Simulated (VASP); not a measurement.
Here is the system:

```
KI
1.0
    0.00000     3.65461     3.65461
    3.65461     0.00000     3.65461
    3.65461     3.65461     0.00000
K I
1 1
Direct
  0.00000   0.00000   0.00000
  0.50000   0.50000   0.50000
```

These are TPSS meta-GGA, VASP's PBE PAW potentials (set 64) (plane waves; VASP 6.6.1) values and carry that method's errors. Numerical set-up: 520 eV cut-off, 6×6×6 Γ-centred mesh, Gaussian smearing of 0.050 eV, potentials K_sv I.

Question: The job: KI (rock salt), 2 atoms, TPSS, static run, 520 eV, 6×6×6 Γ-centred mesh. Roughly how much core time does it take on a busy server core?

Answer: About 2 core-minutes (one run on a shared machine, a rough figure). It had 16 irreducible k-points, 12 bands, up to 2685 plane waves and 24 electronic steps.

The compound is KI in the rock salt structure. This cell is one point of a volume scan, at 1.03 of the reference volume.
